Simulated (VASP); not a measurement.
# TaO2 (R-3m) in VASP: further runs

The runs below take TaO2 through single point, with LDA+U.

All numbers are computed with VASP 6.6.1; they aren't measurements. Logs are shortened: lines on timing, memory, paths and dates and some standing lists are left out, and cuts for length are marked.

### Step 1. The crystal as given

The structure is trigonal, space group R-3m (No. 166). The conventional cell has a = 3.056 Å, b = 3.056 Å, c = 13.860 Å, α = 90.00°, β = 90.00°, γ = 120.00°. Ta (site symmetry -3m) has 6 O at 2.09 Å as nearest neighbours. Around O (site symmetry 3m) lie 3 Ta at 2.09 Å.

The cell was built by a generator and needn't be a form met in nature.

### Step 2. Single point, LDA+U, collinear spin, ferromagnetic start

Input file INCAR:

```
SYSTEM = TaO2
ALGO = Fast
EDIFF = 1E-6
ENCUT = 520
GGA = CA
ISIF = 2
ISMEAR = 0
ISPIN = 2
LASPH = .TRUE.
LCHARG = .FALSE.
LDAU = .TRUE.
LDAUJ = 0 0
LDAUL = 2 -1
LDAUPRINT = 1
LDAUTYPE = 2
LDAUU = 8 0
LMAXMIX = 4
LORBIT = 11
LREAL = .FALSE.
LWAVE = .FALSE.
MAGMOM = 0.5 0 0
NELM = 60
PREC = Accurate
SIGMA = 0.05
```

Input file KPOINTS:

```
k-points
0
G
  7 7 7
  0 0 0
```

Input file POSCAR:

```
TaO2
1.0
    1.5280424400      0.8822157100      4.6198478000
   -1.5280424400      0.8822157100      4.6198478000
    0.0000000000     -1.7644314300      4.6198478000
Ta O
1 2
Direct
    0.0000000000      0.0000000000      0.0000000000
    0.2520000000      0.2520000000      0.2520000000
    0.7480000000      0.7480000000      0.7480000000
```

Potentials or basis: VASP PAW LDA potentials, release 64 (Ta_pv, O).

Command:

```sh
$ cat potpaw_LDA.64/Ta_pv/POTCAR potpaw_LDA.64/O/POTCAR > POTCAR
$ mpirun -np 1 vasp_std > vasp.out
```

OUTCAR:

```text
SYSTEM = TaO2
   EDIFF = 1E-6
   ENCUT = 520
   GGA = CA
   ISIF = 2
   ISMEAR = 0
   ISPIN = 2
   LASPH = .TRUE.
   LORBIT = 11
   LREAL = .FALSE.
   NELM = 60
   PREC = Accurate

 ion  position               nearest neighbor table
   1  0.000  0.000  0.000-   3 2.09   3 2.09   2 2.09   2 2.09   3 2.09   2 2.09
   2  0.252  0.252  0.252-   1 2.09   1 2.09   1 2.09
   3  0.748  0.748  0.748-   1 2.09   1 2.09   1 2.09

  LATTYP: Found a trigonal (rhomboedric) cell.
 ALAT       =     4.9453222294
 COS(alpha) =     0.8090535280

  Lattice vectors:

 A1 = (   1.5280424400,   0.8822157100,   4.6198478000)
 A2 = (  -1.5280424400,   0.8822157100,   4.6198478000)
 A3 = (   0.0000000000,  -1.7644314300,   4.6198478000)

Analysis of symmetry for initial positions (statically):
=====================================================================
 Subroutine PRICEL returns:
 Original cell was already a primitive cell.

 Routine SETGRP: Setting up the symmetry group for a
 trigonal (rhombohedral) supercell.

 Subroutine GETGRP returns: Found 12 space group operations
 (whereof 12 operations were pure point group operations)
 out of a pool of 12 trial point group operations.

The static configuration has the point symmetry D_3d.

Analysis of symmetry for dynamics (positions and initial velocities):
=====================================================================
 Subroutine PRICEL returns:
 Original cell was already a primitive cell.

 Routine SETGRP: Setting up the symmetry group for a
 trigonal (rhombohedral) supercell.

 Subroutine GETGRP returns: Found 12 space group operations
 (whereof 12 operations were pure point group operations)
 out of a pool of 12 trial point group operations.

The dynamic configuration has the point symmetry D_3d.

Analysis of structural, dynamic, and magnetic symmetry:
=====================================================================
 Subroutine PRICEL returns:
 Original cell was already a primitive cell.

 Routine SETGRP: Setting up the symmetry group for a
 trigonal (rhombohedral) supercell.

 Subroutine GETGRP returns: Found 12 space group operations
 (whereof 12 operations were pure point group operations)
 out of a pool of 12 trial point group operations.

The overall configuration has the point symmetry D_3d.

 Subroutine INISYM returns: Found 12 space group operations
 (whereof 12 operations are pure point group operations),
 and found     1 'primitive' translations

----------------------------------------------------------------------------------------

                                     Primitive cell

  volume of cell :      37.3671

  direct lattice vectors                    reciprocal lattice vectors
     1.528042440  0.882215710  4.619847800     0.327216043  0.188918270  0.072152449
    -1.528042440  0.882215710  4.619847800    -0.327216043  0.188918270  0.072152449
     0.000000000 -1.764431430  4.619847800     0.000000000 -0.377836541  0.072152449

  length of vectors
     4.945322229  4.945322229  4.945322231     0.384664045  0.384664045  0.384664045

  position of ions in fractional coordinates (direct lattice)
     0.000000000  0.000000000  0.000000000
     0.252000000  0.252000000  0.252000000
     0.748000000  0.748000000  0.748000000

  ion indices of the primitive-cell ions
   primitive index   ion index
                 1           1
                 2           2
                 3           3

----------------------------------------------------------------------------------------

 KPOINTS: k-points

Automatic generation of k-mesh.
 Grid dimensions read from file:
 generate k-points for:    7    7    7

 Generating k-lattice:
[... 80 lines left out ...]
   IMIX   =      4    mixing-type and parameters
     AMIX     =   0.40;   BMIX     =  1.00
     AMIX_MAG =   1.60;   BMIX_MAG =  1.00
  volume/ion in A,a.u.               =      12.46        84.06
  Fermi-wavevector in a.u.,A,eV,Ry     =   1.392583  2.631600 26.385605  1.939287
  Thomas-Fermi vector in A             =   2.516312
   LORBIT       =     11    0 simple, 1 ext, 2 COOP (PROOUT), +10 PAW based schemes
 LDA+U is selected, type is set to LDAUTYPE =  2
   angular momentum for each species LDAUL =     2   -1
   U (eV)           for each species LDAUU =   8.0  0.0
   J (eV)           for each species LDAUJ =   0.0  0.0
   GGA     = CA    functional components
   LHFCALC =     F    Hartree Fock is set to
   AEXX    =    0.0000 exact exchange contribution
   IVDW    =     0    specifies the selected vdW correction
   LEPSILON=     F    determine dielectric tensor
   LRPA    =     F    only Hartree local field effects (RPA)
 spin polarized calculation
 RMM-DIIS sequential band-by-band and
 Gauss-broadening in eV      SIGMA  =   0.05
  energy-cutoff  :      520.00
  volume of cell :       37.37
 maximum number of plane-waves:      1025
 NGX is ok and might be reduce to    40
   NGX = 19   NGY = 19   NGZ = 19

atom =   1  type =  1  l = 2

 onsite density matrix

spin component  1

  0.2863  0.0000  0.0000 -0.0862  0.0000
  0.0000  0.3323  0.0000 -0.0000 -0.0862
  0.0000  0.0000  0.1311 -0.0000 -0.0000
 -0.0862 -0.0000 -0.0000  0.3323  0.0000
  0.0000 -0.0862 -0.0000  0.0000  0.2863

spin component  2

  0.1429  0.0000 -0.0000  0.0696  0.0000
  0.0000  0.1510 -0.0000 -0.0000  0.0696
 -0.0000 -0.0000  0.0725 -0.0000 -0.0000
  0.0696 -0.0000 -0.0000  0.1510  0.0000
  0.0000  0.0696 -0.0000  0.0000  0.1429

 occupancies and eigenvectors

  o =  0.0725  v =  0.0000  0.0000  0.0000  0.0000  0.0000  0.0000 -0.0000  1.0000  0.0000  0.0000      0.0000  0.0000  0.0000  0.0000  0.0000  0.0000  0.0000  0.0000  0.0000  0.0000
  o =  0.0772  v =  0.0000  0.0000  0.0000  0.0000  0.0000  0.0000 -0.6863 -0.0000  0.0000  0.7273      0.0000  0.0000  0.0000  0.0000  0.0000  0.0000  0.0000  0.0000  0.0000  0.0000
  o =  0.0772  v =  0.0000  0.0000  0.0000  0.0000  0.0000 -0.7273  0.0000 -0.0000  0.6863  0.0000      0.0000  0.0000  0.0000  0.0000  0.0000  0.0000  0.0000  0.0000  0.0000  0.0000
  o =  0.1311  v =  0.0000  0.0000  1.0000  0.0000  0.0000  0.0000  0.0000  0.0000  0.0000  0.0000      0.0000  0.0000  0.0000  0.0000  0.0000  0.0000  0.0000  0.0000  0.0000  0.0000
  o =  0.2166  v =  0.0000  0.0000  0.0000  0.0000  0.0000 -0.6863  0.0000  0.0000 -0.7273 -0.0000      0.0000  0.0000  0.0000  0.0000  0.0000  0.0000  0.0000  0.0000  0.0000  0.0000
  o =  0.2166  v =  0.0000  0.0000  0.0000  0.0000  0.0000  0.0000  0.7273 -0.0000  0.0000  0.6863      0.0000  0.0000  0.0000  0.0000  0.0000  0.0000  0.0000  0.0000  0.0000  0.0000
  o =  0.2202  v = -0.7931  0.0000  0.0000 -0.6091  0.0000  0.0000  0.0000  0.0000  0.0000  0.0000      0.0000  0.0000  0.0000  0.0000  0.0000  0.0000  0.0000  0.0000  0.0000  0.0000
  o =  0.2202  v =  0.0000 -0.6091  0.0000 -0.0000 -0.7931  0.0000  0.0000  0.0000  0.0000  0.0000      0.0000  0.0000  0.0000  0.0000  0.0000  0.0000  0.0000  0.0000  0.0000  0.0000
  o =  0.3985  v =  0.0000 -0.7931 -0.0000  0.0000  0.6091  0.0000  0.0000  0.0000  0.0000  0.0000      0.0000  0.0000  0.0000  0.0000  0.0000  0.0000  0.0000  0.0000  0.0000  0.0000
  o =  0.3985  v = -0.6091  0.0000 -0.0000  0.7931 -0.0000  0.0000  0.0000  0.0000  0.0000  0.0000      0.0000  0.0000  0.0000  0.0000  0.0000  0.0000  0.0000  0.0000  0.0000  0.0000

 number of electron      23.0000001 magnetization       0.9997589

 Free energy of the ion-electron system (eV)
  ---------------------------------------------------
  ext. energy  EPLUGINS =         0.00000000
  ---------------------------------------------------
  free energy    TOTEN  =       -24.71958031 eV

  energy without entropy =      -24.71868463  energy(sigma->0) =      -24.71913247

 E-fermi :   5.2987     XC(G=0): -11.5532

 val. band max:        5.2916773930   @ k =   0.4286   0.2857   0.2857
 cond. band min:       5.5291254976   @ k =  -0.4286   0.4286   0.2857
 fundamental gap:      0.2374481046
 Fermi energy:         5.2987113128

 spin component 1

 k-point     1 :       0.0000    0.0000    0.0000
  band No.  band energies     occupation
      1     -32.6834      1.00000
      2     -32.3186      1.00000
      3     -32.3186      1.00000
      4     -15.9143      1.00000
      5     -13.7914      1.00000
      6      -3.1298      1.00000
      7      -1.7499      1.00000
      8      -1.7499      1.00000
      9       1.1609      1.00000
     10       1.1609      1.00000
     11       1.5715      1.00000
     12       4.6559      1.00000
[... 841 lines left out ...]
      4     -14.8542      1.00000
      5     -14.1952      1.00000
      6      -2.0891      1.00000
      7      -1.5101      1.00000
      8      -1.0956      1.00000
      9      -0.2007      1.00000
     10       0.3683      1.00000
     11       1.3806      1.00000
     12       6.8629      0.00000
     13       7.4721      0.00000
     14       9.0204      0.00000
     15       9.6003      0.00000

 [... further k-points ...]

------------------------ aborting loop because EDIFF is reached ----------------------------------------

  FORCE on cell =-STRESS in cart. coord.  units (eV):
  Direction    XX          YY          ZZ          XY          YZ          ZX
  --------------------------------------------------------------------------------------
  -------------------------------------------------------------------------------------
  Total        2.3230935      2.3230935     -1.4387415     -0.0000000      0.0000000      0.0000000
  in kB       99.6066087     99.6066085    -61.6885035     -0.0000000      0.0000000      0.0000000
  external PRESSURE =      45.8415712 kB  Pullay stress =       0.0000000 kB

 VOLUME and BASIS-vectors are now :
 -----------------------------------------------------------------------------
  energy-cutoff  :      520.00
  volume of cell :       37.37
      direct lattice vectors                 reciprocal lattice vectors
     1.528042440  0.882215710  4.619847800     0.327216043  0.188918270  0.072152449
    -1.528042440  0.882215710  4.619847800    -0.327216043  0.188918270  0.072152449
     0.000000000 -1.764431430  4.619847800     0.000000000 -0.377836541  0.072152449

 POSITION                                       TOTAL-FORCE (eV/Angst)
 -----------------------------------------------------------------------------------
      0.00000      0.00000      0.00000         0.000000      0.000000      0.000000
      0.00000     -0.00000      3.49260         0.000000     -0.000000      0.661840
      0.00000     -0.00000     10.36694         0.000000      0.000000     -0.661840
 -----------------------------------------------------------------------------------
    total drift:                               -0.000000      0.000000     -0.000000

  FREE ENERGIE OF THE ION-ELECTRON SYSTEM (eV)
  ---------------------------------------------------
  free  energy   TOTEN  =       -24.7195803116 eV

  energy  without entropy=      -24.7186846304  energy(sigma->0) =      -24.71913247

 total charge

# of ion       s       p       d       tot
------------------------------------------
    1        0.329   6.287   1.987   8.602
    2        1.560   3.476   0.000   5.036
    3        1.560   3.476   0.000   5.036
--------------------------------------------------
tot          3.449  13.239   1.987  18.675

 magnetization (x)

# of ion       s       p       d       tot
------------------------------------------
    1        0.012   0.003   0.701   0.715
    2        0.001   0.034   0.000   0.034
    3        0.001   0.034   0.000   0.034
--------------------------------------------------
tot          0.014   0.070   0.701   0.784
```

It took 1.8 min on 1 thread of Intel Xeon Platinum 8488C (Sapphire Rapids), shared host; peak memory 0.24 GiB.

What came out:

```
Free energy                                           : -24.7196 eV
Pressure                                              : 4.6 GPa
Largest force                                         : 0.662 eV/Å
Band gap on the k mesh                                : none (metal or under the smearing width)
Net moment                                            : 1.00 μB per cell
Site moments                                          : Ta +0.71; O +0.03 μB
Valence electrons inside the program's atomic spheres : Ta 8.60; O 5.04
```

Forces on the atoms (eV/Å):
```
Ta   0.000  0.000  0.000
O    0.000  0.000  0.662
O    0.000  0.000 -0.662
```

Stress tensor (GPa, compression positive):
```
 9.96  0.00  0.00
 0.00  9.96  0.00
 0.00  0.00 -6.17
```

Eigenvalues of the final occupation matrices:
```csv
site,spin,trace,eigenvalues
site 1 d,1,1.37,0.13 0.22 0.22 0.40 0.40
site 1 d,2,0.66,0.07 0.08 0.08 0.22 0.22
```

The run has no spin-orbit coupling, so splittings on Ta are missing. The state reached can hang on the start; a lower one may exist.

(Part 1 of 3 ends here.)
